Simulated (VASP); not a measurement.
TaIn4H: single point with PBE

The system is TaIn4H.

```
Ta In H
1.0
     3.90501    0.00000    0.00000
     0.00000    3.90501    0.00000
     0.00000    0.00000    6.71783
Ta In H
1 4 1
Direct
  0.50000 0.50000 0.50000
  0.50000 0.50000 0.78163
  0.50000 0.50000 0.21837
  0.50000 0.00000 0.50000
  0.00000 0.50000 0.50000
  0.00000 0.00000 0.00000
```

The cell was built by a generator and needn't be a form met in nature.

```json
{
  "Program": "VASP 6.6.1",
  "Task": "single point",
  "Functional": "PBE",
  "Potentials or basis": "VASP PAW PBE potentials, release 64 (Ta_pv, In_d, H)",
  "Cutoff": "520 eV",
  "k mesh": "7 × 7 × 4",
  "Occupations": "fermi-dirac, width 0.05 eV",
  "Spin": "no spin polarisation"
}
```

```yaml
Pressure: 188.2 GPa
Largest_force: 33.793 eV/Å
Band_gap_on_the_k_mesh: none (metal or under the smearing width)
```

Forces on the atoms (eV/Å):
```
Ta    0.000   0.000   0.000
In    0.000   0.000  33.793
In    0.000   0.000 -33.793
In    0.000   0.000   0.000
In    0.000   0.000   0.000
H     0.000   0.000   0.000
```

Stress tensor (GPa, compression positive):
```
182.44   0.00   0.00
  0.00 182.44   0.00
  0.00   0.00 199.72
```

Levels at points of the mesh, in eV from the Fermi level:
| k point | band 28 | band 29 | band 30 | band 31 | band 32 | band 33 | band 34 | band 35 | band 36 | band 37 |
| --- | --- | --- | --- | --- | --- | --- | --- | --- | --- | --- |
| (0.00, 0.00, 0.00) | -1.61 | -0.34 | -0.34 | -0.31 | -0.31 | 1.29 | 1.88 | 3.61 | 3.61 | 4.60 |
| (0.00, 0.00, 0.50) | -1.86 | -0.68 | -0.68 | -0.11 | -0.11 | 0.99 | 1.88 | 3.41 | 3.64 | 5.60 |

Run time: 2.8 min on 1 thread of Intel(R) Xeon(R) Platinum 8488C (Sapphire Rapids), with other jobs on the host, peak memory 0.26 GiB.

Caveat: the pressure on the cell as given is tens of GPa; forces of over 1 eV/Å show positions far from the minimum, so gaps and moduli don't describe the material at rest. The run has no spin-orbit coupling, so splittings on Ta are missing.
